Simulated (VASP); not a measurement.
# GaS: G0W0 gap of a sheet against vacuum, part 2 of 2

How does the G0W0 gap of a single sheet of GaS depend on the vacuum between its repeats?

VASP 6.6.1, plane waves and PAW; the level of theory is named at each step.

So far, quasiparticle gap on the mesh (eV): step 5 (G0W0, box 12 Å, bands in the sums 248) 3.86; step 8 (G0W0, box 13.5 Å, bands in the sums 280, height 13.5) 3.90; step 11 (G0W0, box 15 Å, bands in the sums 312, height 15) 3.93.

**13. Empty bands, box 19 Å, height 19**

File INCAR:

```
SYSTEM = GaS
PREC = Accurate
ENCUT = 430
ISMEAR = 0
SIGMA = 0.01
LREAL = .FALSE.
GGA = PE
NBANDS = 392
ALGO = Exact
NELM = 1
LWAVE = .TRUE.
LCHARG = .FALSE.
LOPTICS = .TRUE.
NEDOS = 1000
CSHIFT = 0.1
```

File POSCAR:

```
GaS
1.0
    3.4771060000      0.0000000000      0.0000000000
   -1.7385530000      3.0112621277      0.0000000000
    0.0000000000      0.0000000000     19.0000000000
Ga S
2 2
Direct
    0.3333333333      0.6666666667      0.5648551341
    0.3333333333      0.6666666667      0.4351448659
    0.6666666667      0.3333333333      0.6255931275
    0.6666666667      0.3333333333      0.3744068725
```

File KPOINTS:

```
Automatic mesh
0
Gamma
9 9 1
0 0 0
```

PAW data sets: Ga_d_GW and S_GW (PBE family, release 64).

The run is started by

```bash
mpirun -np 8 vasp_std
```

It took 2.5 min on 8 MPI ranks of Intel Xeon Platinum 8559C (Emerald Rapids), shared host; peak memory 6.1 GiB; 20 min of CPU time.

WAVECAR now holds 392 bands for 38 electrons.

**14. G0W0, box 19 Å, bands in the sums 392, height 19**

This step: G0W0 on PBE; plane waves and PAW (Ga_d_GW, S_GW) (VASP 6.6.1).

File INCAR:

```
SYSTEM = GaS
PREC = Accurate
ENCUT = 430
ISMEAR = 0
SIGMA = 0.01
LREAL = .FALSE.
GGA = PE
NBANDS = 392
ALGO = EVGW0
NELMGW = 1
ENCUTGW = 90
NOMEGA = 48
PRECFOCK = Fast
NBANDSGW = 32
LWAVE = .FALSE.
LCHARG = .FALSE.
```

POSCAR is that of step 13.

KPOINTS is that of step 13.

The run is started by

```bash
mpirun -np 8 vasp_std
```

Wall time 10 min (8 MPI ranks); peak memory 5.5 GiB.

The gap is now 4.003 eV, +144 meV against the lowest cell. Of the change against the lowest cell, -4 meV is already in the starting gap. The sheet keeps a typed, unrelaxed lattice constant, and the Coulomb interaction between its repeats isn't cut. Spin-orbit coupling is left out.

**15. Ground state with more vacuum, box 24 Å, height 24**

This step: PBE; plane waves and PAW (Ga_d_GW, S_GW) (VASP 6.6.1).

The cell is made 24 Å high around the same sheet, and the chain is run again; the band count grows with the volume, so that the sums reach the same energy.

File INCAR:

```
SYSTEM = GaS
PREC = Accurate
ENCUT = 430
EDIFF = 1E-08
NELM = 100
ISMEAR = 0
SIGMA = 0.01
LREAL = .FALSE.
ALGO = Normal
GGA = PE
NBANDS = 25
LORBIT = 11
LWAVE = .TRUE.
LCHARG = .FALSE.
KPAR = 8
```

File POSCAR:

```
GaS
1.0
    3.4771060000      0.0000000000      0.0000000000
   -1.7385530000      3.0112621277      0.0000000000
    0.0000000000      0.0000000000     24.0000000000
Ga S
2 2
Direct
    0.3333333333      0.6666666667      0.5513436478
    0.3333333333      0.6666666667      0.4486563522
    0.6666666667      0.3333333333      0.5994278926
    0.6666666667      0.3333333333      0.4005721074
```

KPOINTS is that of step 14.

The run is started by

```bash
mpirun -np 8 vasp_std
```

Wall time 26 s (8 MPI ranks); peak memory 2.8 GiB; 3.3 min of CPU time.

**16. Empty bands, box 24 Å, height 24**

File INCAR:

```
SYSTEM = GaS
PREC = Accurate
ENCUT = 430
ISMEAR = 0
SIGMA = 0.01
LREAL = .FALSE.
GGA = PE
NBANDS = 488
ALGO = Exact
NELM = 1
LWAVE = .TRUE.
LCHARG = .FALSE.
LOPTICS = .TRUE.
NEDOS = 1000
CSHIFT = 0.1
```

POSCAR is that of step 15.

KPOINTS is that of step 15.

The run is started by

```bash
mpirun -np 8 vasp_std
```

Wall time 9 min (8 MPI ranks); peak memory 9.1 GiB.

WAVECAR now holds 488 bands for 38 electrons.

**17. G0W0, box 24 Å, bands in the sums 488, height 24**

This step: G0W0 on PBE; plane waves and PAW (Ga_d_GW, S_GW) (VASP 6.6.1).

File INCAR:

```
SYSTEM = GaS
PREC = Accurate
ENCUT = 430
ISMEAR = 0
SIGMA = 0.01
LREAL = .FALSE.
GGA = PE
NBANDS = 488
ALGO = EVGW0
NELMGW = 1
ENCUTGW = 90
NOMEGA = 48
PRECFOCK = Fast
NBANDSGW = 32
LWAVE = .FALSE.
LCHARG = .FALSE.
```

POSCAR is that of step 16.

KPOINTS is that of step 16.

The run is started by

```bash
mpirun -np 8 vasp_std
```

Wall time 20 min (8 MPI ranks); peak memory 7.7 GiB; 2.6 h of CPU time.

The gap is now 4.078 eV, +219 meV against the lowest cell. Of the change against the lowest cell, -4 meV is already in the starting gap. The sheet keeps a typed, unrelaxed lattice constant, and the Coulomb interaction between its repeats isn't cut. Spin-orbit coupling is left out.

**18. Summary**

This step: GW series: G0W0 on PBE; plane waves and PAW (VASP 6.6.1).

No new run; the numbers come from the runs before.

Gaps by cell height:

| cell height (Å) | bands | Kohn-Sham gap at PBE (eV) | quasiparticle gap (eV) | direct quasiparticle gap (eV) | cost (core minutes) |
| --- | --- | --- | --- | --- | --- |
| 12 | 248 | 2.752 | 3.859 | 4.538 | 30.13 |
| 13.5 | 280 | 2.749 | 3.897 | 4.586 | 38.8 |
| 15 | 312 | 2.748 | 3.928 | 4.621 | 47.35 |
| 19 | 392 | 2.748 | 4.003 | 4.696 | 102.2 |
| 24 | 488 | 2.748 | 4.078 | 4.772 | 233.4 |

**19. Outcome**

```yaml
g0w0_on_pbe_248_bands_encutgw_90_ev_nomega_48_mesh_9x9x1: 2.752 → 3.859 eV
```

G0W0 gives a quasiparticle gap of 3.859 eV on the mesh in the lowest cell, 1.11 eV over the PBE gap on the same mesh. On mesh and path the starting valence top lies at (0.121, 0.121) and the conduction bottom at (0.333, 0.333), so the starting gap is indirect. At the starting level the gap on the GW mesh lies within 20 meV of that on the path. From a height of 12 to 24 Å the starting gap changes by -4 meV and the G0W0 gap by +219 meV: the repeated sheets screen one another through the long-range Coulomb interaction, which isn't cut here. A line against one over the height, fitted to all points, misses them by up to 10 meV and gives 4.29 eV at infinite height. Fitted without the tallest cell, the line predicts 4.051 eV for it, against 4.078 eV computed. The in-plane mesh is fixed, and for a sheet its error grows with the height, so the extrapolated value isn't the converged gap of the free sheet. Bands, response cutoff and mesh weren't tested for convergence. In Ga_d_GW the d shell is in the valence without all the semicore s and p states of the same shell; those stay frozen in the core, and how far that moves the GW gap wasn't tested here. Spin-orbit coupling is left out; with Ga in the cell it can split or shift band edges, by an amount that depends on which atoms form them and isn't tested here. The in-plane lattice constant was typed and not relaxed; the sheet is compressed, by 5.1 N/m, and the gaps belong to that strained sheet. Not tabulated here, as repeats of values shown or as unfit to read for their mesh, reference level or band range: pressures of a box with vacuum or a charge (ground state, ground state with more vacuum, relaxation); gaps (empty bands, relaxation); eps2 curves (empty bands); eps1 curves and static values (empty bands).

[Lines on the potential files, build, host, timing and source positions are cut from VASP's logs without a mark.]

[Logs are printed without paths, hosts, clocks, repeated set-up lines and the standing remarks that a program may print on its own settings, such as how far it seeks lower states.]

[Hosts, paths, dates, database ids (printed as entryN), source tags and the programs' standing remarks are cut or masked in the printed files.]

[Pressures printed for these runs are not shown converged in the cutoff: they can be off by several GPa and have the wrong sign.]

[In band tables of VASP the shares of atoms and orbitals are scaled to a sum of 1 inside the atoms' spheres.]
